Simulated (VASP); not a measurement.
Computed with LDA (Ceperley-Alder, Perdew-Zunger), VASP's LDA PAW potentials (set 64) (plane waves; VASP).

The input files of a VASP run:

**POSCAR**
```
Cd
1
    3.1949880000     0.0000000000     0.0000000000
   -1.5974930000     2.7669410000     0.0000000000
    0.0000000000     0.0000000000    10.2798950000
Cd
4
Direct
  0.0000000000   0.0000000000   0.0000000000
  0.0000000000   0.0000000000   0.5000000000
  0.3333330000   0.6666670000   0.2500000000
  0.6666670000   0.3333330000   0.7500000000
```

### KPOINTS
```
Automatic mesh
0
Gamma
2 2 2
0 0 0
```

INCAR:
```
LMAXMIX=4   # l cut-off of mixed one-centre charges
PREC=Accurate
ISMEAR=1   # Methfessel-Paxton
LWAVE=.False.
ENCUT=150   # plane-wave cut-off (eV)
ALGO=Normal   # blocked Davidson
LASPH=.True.   # aspherical one-centre terms
LCHARG=.False.
EDIFF=1E-6   # SCF stop (eV)
ISIF=2   # forces and stress, cell fixed
SIGMA=0.1   # width (eV)
NELM=100   # most electronic steps
SYSTEM=Cd
LREAL=.False.   # projection in real space or not
```

POTCAR, in this order: Cd (LDA.64 set). Program: vasp_std.

The resulting files:

**OUTCAR**
```
 ion  position               nearest neighbor table
   1  0.000  0.000  0.000-   3 3.16   4 3.16   3 3.16   4 3.16   4 3.16   3 3.16
   2  0.000  0.000  0.500-   3 3.16   4 3.16   3 3.16   4 3.16   4 3.16   3 3.16
   3  0.333  0.667  0.250-   1 3.16   2 3.16   1 3.16   2 3.16   1 3.16   2 3.16
   4  0.667  0.333  0.750-   1 3.16   2 3.16   1 3.16   2 3.16   1 3.16   2 3.16
  LATTYP: Found a hexagonal cell.
 ALAT       =     3.1949880000
 C/A-ratio  =     3.2175066072
 Subroutine PRICEL returns:
 Original cell was already a primitive cell.
 Subroutine GETGRP returns: Found 24 space group operations
The static configuration has the point symmetry D_3d.
 The point group associated with its full space group is D_6h.
The dynamic configuration has the point symmetry D_3d.
 Subroutine INISYM returns: Found 24 space group operations
 Subroutine IBZKPT returns following result:
 Found      4 irreducible k-points:

 Following reciprocal coordinates:
            Coordinates               Weight
  0.000000  0.000000  0.000000      1.000000
  0.500000  0.000000  0.000000      3.000000
  0.000000  0.000000  0.500000      1.000000
  0.500000  0.000000  0.500000      3.000000
   k-points           NKPTS =      4   k-points in BZ     NKDIM =      4   number of bands    NBANDS=     28
   number of dos      NEDOS =    301   number of ions     NIONS =      4
   total plane-waves  NPLWV =   8232
   dimension x,y,z NGX =    14 NGY =   14 NGZ =   42
   dimension x,y,z NGXF=    28 NGYF=   28 NGZF=   84
   ions per type =               4
   PREC   = accura    normal or accurate (medium, high low for compatibility)
   ISTART =      0    job   : 0-new  1-cont  2-samecut
   ICHARG =      2    charge: 1-file 2-atom 10-const
   ISPIN  =      1    spin polarized calculation?
   LNONCOLLINEAR =      F non collinear calculations
   LSORBIT =      F    spin-orbit coupling
   INIWAV =      1    electr: 0-lowe 1-rand  2-diag
   ENCUT  =  150.0 eV  11.02 Ry    3.32 a.u.   3.19  3.19 10.27*2*pi/ulx,y,z
   NELM   =    100;   NELMIN=  2; NELMDL= -5     # of ELM steps
   EDIFF  = 0.1E-05   stopping-criterion for ELM
   LREAL  =      F    real-space projection
   NLSPLINE    = F    spline interpolate recip. space projectors
   LMAXMIX     =    4 max onsite mixed and CHGCAR
   VOSKOWN=      0    Vosko Wilk Nusair interpolation
   EDIFFG = 0.1E-04   stopping-criterion for IOM
   NSW    =      0    number of steps for IOM
   NBLOCK =      1;   KBLOCK =      1    inner block; outer block
   IBRION =     -1    ionic relax: 0-MD 1-quasi-New 2-CG
   NFREE  =      0    steps in history (QN), initial steepest desc. (CG)
   ISIF   =      2    stress and relaxation
   ISYM   =      2    0-nonsym 1-usesym 2-fastsym
   TEIN   =    0.0    initial temperature
   TEBEG  =    0.0;   TEEND  =   0.0 temperature during run
   SMASS  =  -3.00    Nose mass-parameter (am)
   PSTRESS=    0.0 pullay stress
   NELECT =      48.0000    total number of electrons
   EFERMI =   0.00;   METHOD = LEGACY
   ISMEAR =     1;   SIGMA  =   0.10  broadening in eV -4-tet -1-fermi 0-gaus
   IALGO  =     38    algorithm
   LDIAG  =      T    sub-space diagonalisation (order eigenvalues)
   IMIX   =      4    mixing-type and parameters
     AMIX     =   0.40;   BMIX     =  1.00
     AMIX_MAG =   1.60;   BMIX_MAG =  1.00
     AMIN     =   0.10
   GGA     = CA    functional components
   VOSKOWN =     0    Vosko Wilk Nusair interpolation
   LHFCALC =     F    Hartree Fock is set to
   LHFONE  =     F    Hartree Fock one center treatment
   AEXX    =    0.0000 exact exchange contribution
   IVDW    =     0    specifies the selected vdW correction
   LEPSILON=     F    determine dielectric tensor
   LRPA    =     F    only Hartree local field effects (RPA)
  energy-cutoff  :      150.00
  volume of cell :       90.88
      direct lattice vectors                 reciprocal lattice vectors
...
```

### OSZICAR
```
       N       E                     dE             d eps       ncg     rms          rms(c)
DAV:   1     0.126270835344E+03    0.12627E+03   -0.13871E+04   300   0.607E+02
DAV:   2     0.172693988406E+02   -0.10900E+03   -0.10466E+03   260   0.156E+02
DAV:   3     0.150631819432E+02   -0.22062E+01   -0.21848E+01   248   0.189E+01
DAV:   4     0.150548009989E+02   -0.83809E-02   -0.83808E-02   236   0.132E+00
DAV:   5     0.150547499063E+02   -0.51093E-04   -0.51093E-04   248   0.856E-02    0.119E+02
DAV:   6     0.313411204068E+02    0.16286E+02   -0.35386E+01   228   0.406E+01    0.408E+01
DAV:   7     0.330975755949E+02    0.17565E+01   -0.64114E+00   228   0.166E+01    0.551E+00
DAV:   8     0.331192030894E+02    0.21627E-01   -0.10002E-01   232   0.185E+00    0.162E+00
DAV:   9     0.331264218826E+02    0.72188E-02   -0.20916E-02   228   0.857E-01    0.322E-01
DAV:  10     0.331265928548E+02    0.17097E-03   -0.59908E-04   232   0.162E-01    0.753E-02
DAV:  11     0.331266010607E+02    0.82059E-05   -0.16960E-05   248   0.246E-02    0.157E-02
DAV:  12     0.331265999961E+02   -0.10645E-05   -0.30548E-06   168   0.143E-02    0.731E-03
DAV:  13     0.331266003809E+02    0.38479E-06   -0.21870E-07   124   0.507E-03
   1 F= 0.33126600E+02 E0= 0.33128350E+02  d E =-.524858E-02
```

OUTCAR:
```
------------------------ aborting loop because EDIFF is reached ----------------------------------------
  FORCE on cell =-STRESS in cart. coord.  units (eV):
  Direction    XX          YY          ZZ          XY          YZ          ZX
  --------------------------------------------------------------------------------------
  Total     -343.1743669   -343.1744233   -340.2428752     -0.0001240     -0.0000000     -0.0000000
  in kB    -6050.1705149  -6050.1715086  -5998.4882609     -0.0021866     -0.0000000     -0.0000000
  external PRESSURE =   -6032.9434281 kB  Pullay stress =       0.0000000 kB
  volume of cell :       90.88
      direct lattice vectors                 reciprocal lattice vectors
     3.194988000  0.000000000  0.000000000     0.312990221  0.180704860  0.000000000
    -1.597493000  2.766941000  0.000000000     0.000000000  0.361409947  0.000000000
     0.000000000  0.000000000 10.279895000     0.000000000  0.000000000  0.097277258
 POSITION                                       TOTAL-FORCE (eV/Angst)
 -----------------------------------------------------------------------------------
      0.00000      0.00000      0.00000        -0.000000      0.000000     -0.000000
      0.00000      0.00000      5.13995        -0.000000      0.000000     -0.000000
     -0.00000      1.84463      2.56997         0.000000     -0.000000      0.000000
      1.59750      0.92231      7.70992         0.000000      0.000000      0.000000
 -----------------------------------------------------------------------------------
    total drift:                                0.000000      0.000000      0.000000
  FREE ENERGIE OF THE ION-ELECTRON SYSTEM (eV)
  ---------------------------------------------------
  free  energy   TOTEN  =        33.1266003809 eV

  energy  without entropy=       33.1318489656  energy(sigma->0) =       33.12834991
```
(Selected blocks of OUTCAR.)

File OUTCAR:
```
 val. band max:        0.8589822293   @ k =   0.5000   0.0000   0.0000

 cond. band min:       1.0836693217   @ k =   0.5000   0.0000   0.0000


 Fermi energy:         0.8772310730

 k-point     1 :       0.0000    0.0000    0.0000
  band No.  band energies     occupation
      1      -9.4065      2.00000
      2      -9.0199      2.00000
      3      -8.9360      2.00000
      4      -8.9360      2.00000
      5      -8.6309      2.00000
      6      -8.6309      2.00000
      7      -8.5285      2.00000
      8      -8.4602      2.00000
      9      -8.4602      2.00000
     10      -8.3857      2.00000
     11      -8.3857      2.00000
     12      -7.9970      2.00000
     13      -7.9970      2.00000
     14      -7.8084      2.00000
     15      -7.5211      2.00000
     16      -7.5211      2.00000
     17      -7.5129      2.00000
     18      -7.5129      2.00000
     19      -6.9984      2.00000
     20      -6.9984      2.00000
     21      -6.2988      2.00000
     22      -4.7045      2.00000
     23      -4.6301      2.00000
     24       0.2304      2.00000
     25       0.5015      2.00000
     26       8.4764      0.00000
     27       8.4960      0.00000
     28      13.7017      0.00000

 k-point     2 :       0.5000    0.0000    0.0000
  band No.  band energies     occupation
      1      -9.8902      2.00000
      2      -9.4643      2.00000
      3      -9.1252      2.00000
      4      -8.9558      2.00000
      5      -8.9066      2.00000
      6      -8.8433      2.00000
      7      -8.8228      2.00000
      8      -8.5844      2.00000
      9      -8.5190      2.00000
     10      -8.4100      2.00000
     11      -8.1583      2.00000
     12      -8.1237      2.00000
     13      -8.0793      2.00000
     14      -8.0087      2.00000
     15      -7.9038      2.00000
     16      -7.8814      2.00000
     17      -7.7626      2.00000
     18      -7.6577      2.00000
     19      -7.1281      2.00000
     20      -7.0841      2.00000
...
```

The cut-off of 150 eV is far too low for Cd, whose 4d electrons are treated as valence. The positive total energy and the huge negative pressure are artefacts of it, not properties of Cd, and the band energies can't be trusted either. That the SCF loop converged says nothing about the basis.

The structure was generated: Cd was put into an ordered model structure, which need not be its known phase. The cell was not relaxed at this level. The k-mesh is coarse (spacing up to 1.14 per Å, 2π included), so the numbers may not be converged in it. The run is one of a series of settings (ENCUT = 150, KPOINTS 2×2×2 Γ-centred mesh against the base run), some of them coarse on purpose.
